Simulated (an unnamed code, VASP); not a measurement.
## Two plane-wave programs on Cu2AgGeSe4

The input POSCAR:

```
Cu2AgGeSe4
1.0
    0.0000000000      5.6808900000      0.0000000000
    5.6808900000      0.0000000000      0.0000000000
    2.8404450000      2.8404450000     -5.4619340000
Ge Cu Se Ag
1 2 4 1
Direct
    0.5000000000      0.5000000000      0.0000000000
    0.2500000000      0.7500000000      0.5000000000
    0.7500000000      0.2500000000      0.5000000000
    0.4042000000      0.4042000000      0.7326000000
    0.5958000000      0.1368000000      0.2674000000
    0.8632000000      0.8632000000      0.7326000000
    0.1368000000      0.5958000000      0.2674000000
    0.0000000000      0.0000000000      0.0000000000
```

Contents of INCAR.step1:

```
PREC     = Accurate       # precision mode
ENCUT    = 520            # plane-wave cutoff, eV
ISMEAR   = 1              # smearing method
SIGMA    = 0.0167         # smearing width, eV
LREAL    = F              # projectors in reciprocal space
LASPH    = T              # aspherical terms in the spheres
NELM     = 60             # most SCF steps
NBANDS   = 46             # bands
GGA      = PE             # functional
ALGO     = Normal         # electronic algorithm
EDIFF    = 1E-4           # SCF threshold, eV
LWAVE    = T              # write WAVECAR
LCHARG   = F              # write CHGCAR
```

File INCAR.step2:

```
PREC     = Accurate       # precision mode
ENCUT    = 520            # plane-wave cutoff, eV
EDIFF    = 1E-6           # SCF threshold, eV
ISMEAR   = 1              # smearing method
SIGMA    = 0.0167         # smearing width, eV
LREAL    = F              # projectors in reciprocal space
LASPH    = T              # aspherical terms in the spheres
NELM     = 60             # most SCF steps
ALGO     = Normal         # electronic algorithm
ISIF     = 2              # what is computed and relaxed
LWAVE    = F              # write WAVECAR
LCHARG   = T              # write CHGCAR
METAGGA  = R2SCAN         # meta-GGA
LMIXTAU  = T            
LELF     = T              # ELF
LVHAR    = T            
NBANDS   = 46             # bands
ISTART   = 1
```

Contents of KPOINTS:

```
regular mesh
0
Gamma
  4 4 4
```

Input for the unnamed code:

```yaml
crystal:
  lattice:
    - [0.0, 5.68089, 0.0]
    - [5.68089, 0.0, 0.0]
    - [2.840445, 2.840445, -5.461934]
  atoms:
    - { symbol: Ge, position: [0.5, 0.5, 0.0] }
    - { symbol: Cu, position: [0.25, 0.75, 0.5] }
    - { symbol: Cu, position: [0.75, 0.25, 0.5] }
    - { symbol: Se, position: [0.4042, 0.4042, 0.7326] }
    - { symbol: Se, position: [0.5958, 0.1368, 0.2674] }
    - { symbol: Se, position: [0.8632, 0.8632, 0.7326] }
    - { symbol: Se, position: [0.1368, 0.5958, 0.2674] }
    - { symbol: Ag, position: [0.0, 0.0, 0.0] }
  symmetry: { tolerance: 0.0003 }
kpoints:
  mp_grid: { grid: [4, 4, 4], shift: [0, 0, 0] }
magnetization:
  spin_polarized: false
scf:
  occupations: { method: cold, width: 0.0167 }
hamiltonian:
  pseudopotentials: { kind: paw }
  xc: r2scan
basis:
  ecutwfc: 500
output:
  forces: true
  stress: true
  eigenvalues: true
```

The cell was built by a generator and needn't be a form met in nature.

Alike in both runs: task single point; functional r2SCAN; k mesh 4 × 4 × 4; no spin polarisation.

|  | VASP | unnamed code |
| --- | --- | --- |
| version | VASP 6.6.1 | unnamed code |
| potentials or method | VASP PAW PBE potentials, release 64 (Ge_d, Cu, Se, Ag) | PAW plane waves |
| plane-wave cutoff (eV) | 520 | 500 |
| occupations | methfessel-paxton of order 1, width 0.0167 eV | cold, width 0.0167 eV |
| valence electrons in the cell | 71 | 135 |

The unnamed code gave:

```
gap on the k mesh at the Fermi level (eV)       : none
pressure (GPa)                                  : 1.8
largest component of the traceless stress (GPa) : 0.71
rms of the force components (eV/Å)              : 0.189
```

**Question.** Estimate VASP's values.

**Answer.** gap on the k mesh at the Fermi level (eV): none; pressure (GPa): 1.8; largest component of the traceless stress (GPa): 0.72; rms of the force components (eV/Å): 0.193.

Atom by atom the forces differ by 0.006 eV/Å (rms over components). A gap of «none» marks a metal or a gap that the smearing closes. The two sets of potentials don't hold the same shells in valence.

Caveats: the PAW data sets were made with another functional, which shifts forces and pressure a little (VASP); the run has no spin polarisation. With open d or f shells a metallic result of r2SCAN can be an artefact of self-interaction; +U or a hybrid may open a gap.
